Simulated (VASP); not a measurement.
An input for the unnamed code (written as the equivalent of a VASP run, and not itself run):

Unnamed-code input:
```yaml
crystal:
  lattice:
    - [0.0000000, 3.3984280, 3.3984280]
    - [3.3984280, 0.0000000, 3.3984280]
    - [3.3984280, 3.3984280, 0.0000000]
  atoms:
    - { symbol: In, position: [0.0000000, 0.0000000, 0.0000000] }
    - { symbol: Bi, position: [0.2500000, 0.2500000, 0.2500000] }
kpoints:
  mp_grid: { grid: [6, 6, 6] }
hamiltonian:
  xc: pbesol
  pseudopotentials: { kind: paw }
magnetization: { noncollinear: true, spin_orbit: true }
scf:
  occupations: { method: gaussian, width: 0.1 }
  max_iter: 100
output: { forces: true, stress: true, eigenvalues: true }
```

Problem. Write the VASP files for the same calculation (PBEsol+SOC).

Solution. This is not unique; one that fits is 
**POSCAR**
```
InBi
1
    0.0000000000     3.3984280000     3.3984280000
    3.3984280000     0.0000000000     3.3984280000
    3.3984280000     3.3984280000     0.0000000000
In Bi
1 1
Direct
  0.0000000000   0.0000000000   0.0000000000
  0.2500000000   0.2500000000   0.2500000000
```

INCAR:
```
# general
SYSTEM       =InBi
PREC         =Accurate
ENCUT        =300   # plane-wave cut-off (eV)
LREAL        =F   # projection in real space or not
LASPH        =T

# electronic loop
EDIFF        =1E-6   # SCF stop (eV)
NELM         =100
ALGO         =Normal   # blocked Davidson
LMAXMIX      =4   # l cut-off of mixed one-centre charges

# smearing
ISMEAR       =0   # Gaussian
SIGMA        =0.1   # width (eV)

# functional
GGA          =PS
GGA_COMPAT   =F

# spin
MAGMOM       =6*0.0
LSORBIT      =T
LNONCOLLINEAR=T

# ions
ISIF         =2   # forces and stress, cell fixed

# output
LWAVE        =F
LCHARG       =F
LORBIT       =11   # lm-projected
```

KPOINTS:
```
Automatic mesh
0
Gamma
6 6 6
0 0 0
```

POTCAR, in this order: In_d Bi_d (PBE.64 set). Program: vasp_ncl.

Limits of the translation: each code has its own PAW files, so the cut-off isn't converted (ENCUT is set for VASP's; basis.ecutwfc is left out, and the unnamed code then takes the one that its files recommend); the unnamed code stops its SCF on the density residual and VASP on the energy change (EDIFF).

The structure comes from a computed database's InBi entry (F-43m); how it stands against other phases isn't given here. The cell was not relaxed at this level. The run is one of a series of settings (GGA_COMPAT = .FALSE., LNONCOLLINEAR = .TRUE., LSORBIT = .TRUE., MAGMOM = 0.0 0.0 0.0 0.0 0.0 0.0, program vasp_ncl against the base run), some of them coarse on purpose.
